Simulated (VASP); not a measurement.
Calculation: PBE GGA, VASP's PBE PAW potentials (set 64) (plane waves; VASP).

A VASP calculation is set up with these files.

**POSCAR**
```
CdTe
1
    0.0000000000     3.2400000000     3.2400000000
    3.2400000000     0.0000000000     3.2400000000
    3.2400000000     3.2400000000     0.0000000000
Cd Te
1 1
Direct
  0.0000000000   0.0000000000   0.0000000000
  0.2500000000   0.2500000000   0.2500000000
```

### INCAR
```
ALGO = Exact
EDIFF = 1E-8
ENCUT = 500
GGA = PE
ISMEAR = 0
LASPH = T
LCHARG = F
LOPTICS = T
LREAL = F
LWAVE = T
NBANDS = 120
NELM = 1
PREC = Normal
SIGMA = 0.01
SYSTEM = CdTe
```

KPOINTS:
```
Automatic mesh
0
Gamma
6 6 6
0 0 0
```

POTCAR, in this order: Cd_sv_GW Te_GW (PBE.64 set). Program: vasp_std. Read from the step before: WAVECAR.

The run wrote:

**OSZICAR**
```
       N       E                     dE             d eps       ncg     rms          rms(c)
DIA:   1    -0.483005415392E+01   -0.48301E+01    0.00000E+00     0   0.000E+00
   1 F= -.48300542E+01 E0= -.48300542E+01  d E =-.181752-132
 imaginary and real dielectric function
```

### OUTCAR
```


 plasma frequency squared (from intraband transitions) (eV^2)
  --------------------------------------------------------------------------------------
       0.000       0.000      -0.000
       0.000       0.000       0.000
      -0.000       0.000       0.000

 plasma frequency squared (from interband transitions, int dw w eps(2)(w)) (eV^2)
  --------------------------------------------------------------------------------------
     460.738       0.000      -0.000      -0.000       0.000      -0.000
      -0.000       0.000     460.738       0.000      -0.000       0.000
       0.000       0.000      -0.000      -0.000     460.738       0.000
```
(Selected blocks of OUTCAR.)

### OUTCAR
```
 val. band max:        3.4797194272   @ k =   0.0000   0.0000   0.0000

 cond. band min:       4.2460348311   @ k =   0.0000   0.0000   0.0000



 k-point     1 :       0.0000    0.0000    0.0000
  band No.  band energies     occupation
      1     -98.6627      2.00000
      2     -59.7252      2.00000
      3     -59.7252      2.00000
      4     -59.7252      2.00000
      5      -7.6941      2.00000
      6      -4.8081      2.00000
      7      -4.8081      2.00000
      8      -4.8081      2.00000
      9      -4.5469      2.00000
     10      -4.5469      2.00000
     11       3.4797      2.00000
     12       3.4797      2.00000
     13       3.4797      2.00000
     14       4.2460      0.00000
     15       8.0952      0.00000
     16       8.0952      0.00000
     17       8.0952      0.00000
     18      10.9358      0.00000
     19      12.9456      0.00000
     20      12.9456      0.00000
     21      13.5559      0.00000
     22      13.5559      0.00000
     23      13.5559      0.00000
     24      16.0083      0.00000
     25      22.7624      0.00000
     26      22.7624      0.00000
     27      22.7624      0.00000
     28      24.9423      0.00000
     29      24.9423      0.00000
     30      24.9423      0.00000
     31      26.0421      0.00000
     32      26.0421      0.00000
     33      26.0421      0.00000
     34      26.7460      0.00000
     35      26.7460      0.00000
     36      30.4165      0.00000
     37      31.7511      0.00000
     38      31.8281      0.00000
     39      31.8281      0.00000
     40      31.8281      0.00000
     41      33.6534      0.00000
     42      33.6534      0.00000
     43      33.6534      0.00000
     44      33.7633      0.00000
     45      33.7633      0.00000
     46      33.7633      0.00000
     47      35.7966      0.00000
     48      35.7966      0.00000
     49      36.5961      0.00000
     50      36.5961      0.00000
     51      36.5962      0.00000
     52      37.6546      0.00000
...
```

This step diagonalises the Hamiltonian once, starting from the orbitals of the step before, and does not iterate the density to self-consistency. Its total energy is therefore only as good as the density those orbitals give. Unless said otherwise, spin-orbit coupling is left out, though it shifts the bands of the heavy elements here.

The compound is CdTe in the zinc blende structure. The cell was not relaxed at this level.
